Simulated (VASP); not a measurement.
# Te2Mo2Pt (P-6m2) in VASP: notebook

Runs on Te2Mo2Pt. Level: PBE. Tasks: single point.

Everything below comes from runs of VASP 6.6.1. Logs are shortened: lines on timing, memory, paths and dates and some standing lists are left out, and cuts for length are marked.

## (1) The cell of the first run

It takes space group P-6m2 (No. 187, hexagonal). The conventional cell has a = 4.744 Å, b = 4.744 Å, c = 5.312 Å, α = 90.00°, β = 90.00°, γ = 120.00°. Within 3.6 Å of Te (site symmetry -6m2) lie 3 Pt at 2.74 Å and 6 Mo at 3.11 Å. Within 3.5 Å of Te (site symmetry -6m2) lie 2 Pt at 2.66 Å and 6 Mo at 2.98 Å. Mo (site symmetry 3m) has 2 Mo at 2.35 to 2.96 Å and 6 Te at 2.98 to 3.11 Å and 3 Pt at 3.11 Å within 3.2 Å. Within 3.5 Å of Pt (site symmetry -6m2) lie 5 Te at 2.66 to 2.74 Å and 6 Mo at 3.11 Å.

## (2) Single point, PBE

The input, INCAR:

```
SYSTEM = Te2Mo2Pt
  PREC = Accurate
  ENCUT = 500
  EDIFF = 1E-6
  ISMEAR = 0
  SIGMA = 0.2
  LREAL = .False.
  LASPH = .True.
  NELM = 120
  ALGO = Normal
  ISIF = 2
  LWAVE = .False.
  LCHARG = .False.
  GGA = PE
  NBANDS = 33
  GGA_COMPAT = .False.
```

The input, KPOINTS:

```
regular mesh
0
Gamma
  4 4 3
  0 0 0
```

The input, POSCAR:

```
Te2Mo2Pt
1.0
    4.7435666542      0.0000000000      0.0000000000
   -2.3717833271      4.1080492271      0.0000000000
    0.0000000000      0.0000000000      5.3118371759
Te Mo Pt
2 2 1
Direct
    0.6666666667      0.3333333333      0.0000000000
    0.0000000000      0.0000000000      0.5000000000
    0.3333333333      0.6666666667      0.7213431582
    0.3333333333      0.6666666667      0.2786568418
    0.0000000000      0.0000000000      0.0000000000
```

Potentials or basis: VASP PAW PBE potentials, release 64 (Te, Mo_sv, Pt).

Started as:

```sh
cat potpaw_PBE.64/Te/POTCAR potpaw_PBE.64/Mo_sv/POTCAR potpaw_PBE.64/Pt/POTCAR > POTCAR
mpirun -np 1 vasp_std > vasp.out
```

OUTCAR:

```text
SYSTEM = Te2Mo2Pt
   PREC = Accurate
   ENCUT = 500
   EDIFF = 1E-6
   ISMEAR = 0
   LREAL = .False.
   LASPH = .True.
   NELM = 120
   ISIF = 2
   GGA = PE

 ion  position               nearest neighbor table
   1  0.667  0.333  0.000-   5 2.74   5 2.74   5 2.74   4 3.11   3 3.11   4 3.11   3 3.11   3 3.11
                             4 3.11
   2  0.000  0.000  0.500-   5 2.66   5 2.66   3 2.98   4 2.98   3 2.98   4 2.98   3 2.98   4 2.98

   3  0.333  0.667  0.721-   4 2.35   4 2.96   2 2.98   2 2.98   2 2.98   5 3.11   1 3.11   1 3.11
                             5 3.11   5 3.11   1 3.11
   4  0.333  0.667  0.279-   3 2.35   3 2.96   2 2.98   2 2.98   2 2.98   5 3.11   1 3.11   1 3.11
                             5 3.11   5 3.11   1 3.11
   5  0.000  0.000  0.000-   2 2.66   2 2.66   1 2.74   1 2.74   1 2.74   3 3.11   4 3.11   3 3.11
                             4 3.11   3 3.11   4 3.11

  LATTYP: Found a hexagonal cell.
 ALAT       =     4.7435666542
 C/A-ratio  =     1.1197981526

  Lattice vectors:

 A1 = (   4.7435666542,   0.0000000000,   0.0000000000)
 A2 = (  -2.3717833271,   4.1080492271,   0.0000000000)
 A3 = (   0.0000000000,   0.0000000000,   5.3118371759)

Analysis of symmetry for initial positions (statically):
=====================================================================
 Subroutine PRICEL returns:
 Original cell was already a primitive cell.

 Routine SETGRP: Setting up the symmetry group for a
 hexagonal supercell.

 Subroutine GETGRP returns: Found 12 space group operations
 (whereof 12 operations were pure point group operations)
 out of a pool of 24 trial point group operations.

The static configuration has the point symmetry D_3h.

Analysis of symmetry for dynamics (positions and initial velocities):
=====================================================================
 Subroutine PRICEL returns:
 Original cell was already a primitive cell.

 Routine SETGRP: Setting up the symmetry group for a
 hexagonal supercell.

 Subroutine GETGRP returns: Found 12 space group operations
 (whereof 12 operations were pure point group operations)
 out of a pool of 24 trial point group operations.

The dynamic configuration has the point symmetry D_3h.

 Subroutine INISYM returns: Found 12 space group operations
 (whereof 12 operations are pure point group operations),
 and found     1 'primitive' translations

----------------------------------------------------------------------------------------

                                     Primitive cell

  volume of cell :     103.5107

  direct lattice vectors                    reciprocal lattice vectors
     4.743566654  0.000000000  0.000000000     0.210811837  0.121712271  0.000000000
    -2.371783327  4.108049227  0.000000000     0.000000000  0.243424542  0.000000000
     0.000000000  0.000000000  5.311837176     0.000000000  0.000000000  0.188258783

  length of vectors
     4.743566654  4.743566654  5.311837176     0.243424542  0.243424542  0.188258783

  position of ions in fractional coordinates (direct lattice)
     0.666666667  0.333333333  0.000000000
     0.000000000  0.000000000  0.500000000
     0.333333333  0.666666667  0.721343158
     0.333333333  0.666666667  0.278656842
     0.000000000  0.000000000  0.000000000

  ion indices of the primitive-cell ions
   primitive index   ion index
                 1           1
                 2           2
                 3           3
                 4           4
                 5           5

----------------------------------------------------------------------------------------

 KPOINTS: regular mesh

Automatic generation of k-mesh.
 Grid dimensions read from file:
 generate k-points for:    4    4    3

 Generating k-lattice:

  Cartesian coordinates                     Fractional coordinates (reciprocal lattice)
     0.052702959  0.030428068  0.000000000     0.250000000  0.000000000  0.000000000
     0.000000000  0.060856135  0.000000000     0.000000000  0.250000000  0.000000000
     0.000000000  0.000000000  0.062752928     0.000000000  0.000000000  0.333333333

  Length of vectors
     0.060856135  0.060856135  0.062752928

  Shift w.r.t. Gamma in fractional coordinates (k-lattice)
     0.000000000  0.000000000  0.000000000

 Subroutine IBZKPT returns following result:
 ===========================================

 Found      8 irreducible k-points:

 Following reciprocal coordinates:
            Coordinates               Weight
  0.000000  0.000000  0.000000      1.000000
  0.250000  0.000000  0.000000      6.000000
  0.500000  0.000000  0.000000      3.000000
  0.250000  0.250000  0.000000      6.000000
  0.000000  0.000000  0.333333      2.000000
  0.250000  0.000000  0.333333     12.000000
  0.500000  0.000000  0.333333      6.000000
  0.250000  0.250000  0.333333     12.000000
   k-points           NKPTS =      8   k-points in BZ     NKDIM =      8   number of bands    NBANDS=     33
   number of dos      NEDOS =    301   number of ions     NIONS =      5
   total plane-waves  NPLWV =  51840
   dimension x,y,z NGX =    36 NGY =   36 NGZ =   40
   dimension x,y,z NGXF=    72 NGYF=   72 NGZF=   80
   ions per type =               2   2   1
   NGX,Y,Z   is equivalent  to a cutoff of  12.62, 12.62, 12.52 a.u.
   NGXF,Y,Z  is equivalent  to a cutoff of  25.23, 25.23, 25.04 a.u.
 SYSTEM =  Te2Mo2Pt
   PREC   = accura    normal or accurate (medium, high low for compatibility)
   ISTART =      0    job   : 0-new  1-cont  2-samecut
   ICHARG =      2    charge: 1-file 2-atom 10-const
   ISPIN  =      1    spin polarized calculation?
   LNONCOLLINEAR =      F non collinear calculations
   LSORBIT =      F    spin-orbit coupling
   LASPH  =      T    aspherical Exc in radial PAW
   ENCUT  =  500.0 eV  36.75 Ry    6.06 a.u.   8.65  8.65  9.68*2*pi/ulx,y,z
   NELM   =    120;   NELMIN=  2; NELMDL= -5     # of ELM steps
   EDIFF  = 0.1E-05   stopping-criterion for ELM
   LREAL  =      F    real-space projection
   EDIFFG = 0.1E-04   stopping-criterion for IOM
   NSW    =      0    number of steps for IOM
   IBRION =     -1    ionic relax: 0-MD 1-quasi-New 2-CG
   NFREE  =      0    steps in history (QN), initial steepest desc. (CG)
   ISIF   =      2    stress and relaxation
   ISYM   =      2    0-nonsym 1-usesym 2-fastsym
   POTIM  = 0.5000    time-step for ionic-motion
   TEBEG  =    0.0;   TEEND  =   0.0 temperature during run
   PSTRESS=    0.0 pullay stress
   NELECT =      50.0000    total number of electrons
   NUPDOWN=      -1.0000    fix difference up-down
   EMIN   =  10.00;   EMAX   =-10.00  energy-range for DOS
   EFERMI =   0.00;   METHOD = LEGACY
   ISMEAR =     0;   SIGMA  =   0.20  broadening in eV -4-tet -1-fermi 0-gaus
   EFERMI_NEDOS =   21; number of points for ismear=-14 and -15
   IALGO  =     38    algorithm
   IMIX   =      4    mixing-type and parameters
     AMIX     =   0.40;   BMIX     =  1.00
     AMIX_MAG =   1.60;   BMIX_MAG =  1.00
  volume/ion in A,a.u.               =      20.70       139.70
  Fermi-wavevector in a.u.,A,eV,Ry     =   1.284507  2.427366 22.449033  1.649957
  Thomas-Fermi vector in A             =   2.416696
   LORBIT       =      0    0 simple, 1 ext, 2 COOP (PROOUT), +10 PAW based schemes
   GGA     = PE    functional components
   LHFCALC =     F    Hartree Fock is set to
   AEXX    =    0.0000 exact exchange contribution
   IVDW    =     0    specifies the selected vdW correction
   LEPSILON=     F    determine dielectric tensor
   LRPA    =     F    only Hartree local field effects (RPA)
 non-spin polarized calculation
 Gauss-broadening in eV      SIGMA  =   0.20
  energy-cutoff  :      500.00
  volume of cell :      103.51
 maximum number of plane-waves:      2639
 NGX is ok and might be reduce to    36
   NGX = 17   NGY = 17   NGZ = 19

 number of electron      50.0000001 magnetization

 Free energy of the ion-electron system (eV)
  ---------------------------------------------------
  ext. energy  EPLUGINS =         0.00000000
  ---------------------------------------------------
  free energy    TOTEN  =       -32.00792108 eV

  energy without entropy =      -31.89487476  energy(sigma->0) =      -31.95139792

 E-fermi :  10.3951     XC(G=0): -11.5072

 val. band max:       10.2016211549   @ k =   0.2500   0.0000   0.3333
 cond. band min:      10.3996233831   @ k =   0.2500   0.0000   0.0000
 fundamental gap:      0.1980022282
 Fermi energy:        10.3950733471

 k-point     1 :       0.0000    0.0000    0.0000
  band No.  band energies     occupation
      1     -50.9347      2.00000
      2     -50.6396      2.00000
      3     -25.9854      2.00000
      4     -24.9431      2.00000
      5     -24.9431      2.00000
      6     -24.7045      2.00000
[... 25 lines left out ...]
     32      12.6175      0.00000
     33      13.9794      0.00000

 k-point     2 :       0.2500    0.0000    0.0000
  band No.  band energies     occupation
      1     -50.9346      2.00000
      2     -50.6396      2.00000
      3     -25.9847      2.00000
      4     -24.9465      2.00000
      5     -24.9438      2.00000
      6     -24.7060      2.00000
[... 25 lines left out ...]
     32      12.9059      0.00000
     33      13.8048      0.00000

 k-point     3 :       0.5000    0.0000    0.0000
  band No.  band energies     occupation
      1     -50.9345      2.00000
      2     -50.6395      2.00000
      3     -25.9841      2.00000
      4     -24.9499      2.00000
      5     -24.9445      2.00000
      6     -24.7075      2.00000
[... 25 lines left out ...]
     32      12.9628      0.00000
     33      14.3209      0.00000

 k-point     4 :       0.2500    0.2500    0.0000
  band No.  band energies     occupation
      1     -50.9346      2.00000
      2     -50.6395      2.00000
      3     -25.9841      2.00000
      4     -24.9487      2.00000
      5     -24.9457      2.00000
      6     -24.7069      2.00000
[... 25 lines left out ...]
     32      13.8739      0.00000
     33      14.9021      0.00000

 k-point     5 :       0.0000    0.0000    0.3333
  band No.  band energies     occupation
      1     -50.9193      2.00000
      2     -50.6561      2.00000
      3     -25.8353      2.00000
      4     -24.9250      2.00000
      5     -24.9250      2.00000
      6     -24.7234      2.00000
[... 25 lines left out ...]
     32      13.1061      0.00000
     33      14.2676      0.00000

 k-point     6 :       0.2500    0.0000    0.3333
  band No.  band energies     occupation
      1     -50.9192      2.00000
      2     -50.6560      2.00000
      3     -25.8349      2.00000
      4     -24.9279      2.00000
      5     -24.9257      2.00000
      6     -24.7254      2.00000
[... 25 lines left out ...]
     32      13.4932      0.00000
     33      14.0252      0.00000

 k-point     7 :       0.5000    0.0000    0.3333
  band No.  band energies     occupation
      1     -50.9191      2.00000
      2     -50.6560      2.00000
      3     -25.8344      2.00000
      4     -24.9308      2.00000
      5     -24.9264      2.00000
      6     -24.7274      2.00000
[... 25 lines left out ...]
     32      13.2807      0.00000
     33      14.1707      0.00000

 k-point     8 :       0.2500    0.2500    0.3333
  band No.  band energies     occupation
      1     -50.9191      2.00000
      2     -50.6560      2.00000
      3     -25.8344      2.00000
      4     -24.9298      2.00000
      5     -24.9274      2.00000
      6     -24.7266      2.00000
[... 25 lines left out ...]
     32      14.1599      0.00000
     33      14.4598      0.00000

------------------------ aborting loop because EDIFF is reached ----------------------------------------

  FORCE on cell =-STRESS in cart. coord.  units (eV):
  Direction    XX          YY          ZZ          XY          YZ          ZX
  --------------------------------------------------------------------------------------
  -------------------------------------------------------------------------------------
  Total        0.0095870      0.0095870      0.1174325      0.0000000      0.0000000     -0.0000000
  in kB        0.1483904      0.1483904      1.8176629      0.0000000      0.0000000     -0.0000000
  external PRESSURE =       0.7048145 kB  Pullay stress =       0.0000000 kB

 VOLUME and BASIS-vectors are now :
 -----------------------------------------------------------------------------
  energy-cutoff  :      500.00
  volume of cell :      103.51
      direct lattice vectors                 reciprocal lattice vectors
     4.743566654  0.000000000  0.000000000     0.210811837  0.121712271  0.000000000
    -2.371783327  4.108049227  0.000000000     0.000000000  0.243424542  0.000000000
     0.000000000  0.000000000  5.311837176     0.000000000  0.000000000  0.188258783

 POSITION                                       TOTAL-FORCE (eV/Angst)
 -----------------------------------------------------------------------------------
      2.37178      1.36935      0.00000         0.000000      0.000000      0.000000
      0.00000      0.00000      2.65592         0.000000     -0.000000      0.000000
     -0.00000      2.73870      3.83166        -0.000000     -0.000000      0.077402
     -0.00000      2.73870      1.48018        -0.000000     -0.000000     -0.077402
      0.00000      0.00000      0.00000         0.000000     -0.000000      0.000000
 -----------------------------------------------------------------------------------
    total drift:                                0.000001     -0.000001     -0.000000

  FREE ENERGIE OF THE ION-ELECTRON SYSTEM (eV)
  ---------------------------------------------------
  free  energy   TOTEN  =       -32.0079210842 eV

  energy  without entropy=      -31.8948747597  energy(sigma->0) =      -31.95139792
```

Wall time 26 s (1 thread of Intel Xeon 8481C, shared host); peak memory 0.23 GiB.

Results:

```
Free energy            : -32.0079 eV
Pressure               : 0.1 GPa
Largest force          : 0.077 eV/Å
Band gap on the k mesh : zero (bands 25 and 26 overlap by 0.17 eV)
```

Forces on the atoms (eV/Å):
```
Te   0.000  0.000  0.000
Te   0.000  0.000  0.000
Mo   0.000  0.000  0.077
Mo   0.000  0.000 -0.077
Pt   0.000  0.000  0.000
```

Caveat: the k points lie up to 0.39 Å⁻¹ apart; spin-orbit coupling is left out, which moves the levels of the heavy elements.

## (3) Single point, PBE

This run uses another cell than the first one, of 31.76 Å³/atom.

The input, INCAR:

```
SYSTEM = Te2Mo2Pt
ALGO = Normal
EDIFF = 1E-6
ENCUT = 500
GGA = PE
GGA_COMPAT = .FALSE.
ISIF = 2
ISMEAR = 0
LASPH = .TRUE.
LCHARG = .FALSE.
LREAL = .FALSE.
LWAVE = .FALSE.
NBANDS = 33
NELM = 120
PREC = Accurate
SIGMA = 0.2
```

The input, KPOINTS:

```
k-points
0
G
  5 5 2
  0 0 0
```

The input, POSCAR:

```
Te2Mo2Pt
1.0
    4.2385404373      0.0000000000      0.0000000000
   -2.1192702186      3.6706836936      0.0000000000
    0.0000000000      0.0000000000     10.2061916786
Te Mo Pt
2 2 1
Direct
    0.0000000000      0.0000000000      0.5000000000
    0.0000000000      0.0000000000      0.0000000000
    0.0000000000      0.0000000000      0.2479555246
    0.0000000000      0.0000000000      0.7520444754
    0.3333333333      0.6666666667      0.5000000000
```

Potentials or basis: VASP PAW PBE potentials, release 64 (Te, Mo_sv, Pt).

Started as:

```sh
cat potpaw_PBE.64/Te/POTCAR potpaw_PBE.64/Mo_sv/POTCAR potpaw_PBE.64/Pt/POTCAR > POTCAR
mpirun -np 1 vasp_std > vasp.out
```

Run time: 57 s. Hardware: 1 thread of Intel Xeon 8481C, shared host; peak memory 0.29 GiB.

It converged, with:

| Property | Result |
| --- | --- |
| Free energy | -25.7086 eV |
| Pressure | -0.1 GPa |
| Largest force | 0.009 eV/Å |
| Band gap on the k mesh | 0.05 eV (least direct gap 0.10 eV) |

Forces on the atoms (eV/Å):
```
Te   0.000  0.000  0.000
Te   0.000  0.000  0.000
Mo   0.000  0.000 -0.009
Mo   0.000  0.000  0.009
Pt   0.000  0.000  0.000
```

Levels at points of the mesh, in eV from the valence-band top:
```
           k point  band 22  band 23  band 24  band 25  band 26  band 27  band 28  band 29
(0.00, 0.00, 0.00)    -0.11    -0.11    -0.08    -0.08     0.15     0.15     1.17     1.17
(0.00, 0.00, 0.50)    -0.25    -0.25    -0.01    -0.01     0.08     0.08     1.57     1.57
```

Caveat: spin-orbit coupling is left out, which moves the levels of the heavy elements. A k mesh can miss the band edges.

The gap in the log of VASP goes by the Fermi energy; the results here count the filled bands.